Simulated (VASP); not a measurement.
Input:

```xyz
3
Lattice="1.5277 -2.6027 0.0000 1.5277 2.6027 0.0000 0.0000 0.0000 3.1790" Properties=species:S:1:pos:R:3 pbc="T T T"
Ti     0.0000     0.0000     0.0000
B      1.5277     0.8676     1.5895
B      1.5853    -0.8676     1.5895
```

Method: PBE GGA, VASP's PBE PAW potentials (set 64) (plane waves; VASP 6.6.1). Settings: 520 eV cut-off, 10×10×9 Γ-centred mesh, first-order Methfessel-Paxton smearing of 0.10 eV, potentials Ti_sv B.

Task: Give the force on each atom (eV/Å).

Result: 
```json
[
 {"atom": "Ti1", "Fx": "0.420", "Fy": "0.015", "Fz": "0.000"},
 {"atom": "B2", "Fx": "0.654", "Fy": "-0.016", "Fz": "0.000"},
 {"atom": "B3", "Fx": "-1.074", "Fy": "0.001", "Fz": "0.000"}
]
```

Task: Give the stress tensor in GPa (positive for a compressed cell).

Result: 
```
-1.80  -0.86   0.00
-0.86   7.10   0.00
 0.00   0.00   7.56
```
The pressure is its mean diagonal, 4.29 GPa.

The compound is TiB2 in the AlB2 type structure. The cell was not relaxed at this level, atoms are displaced from their ideal sites.
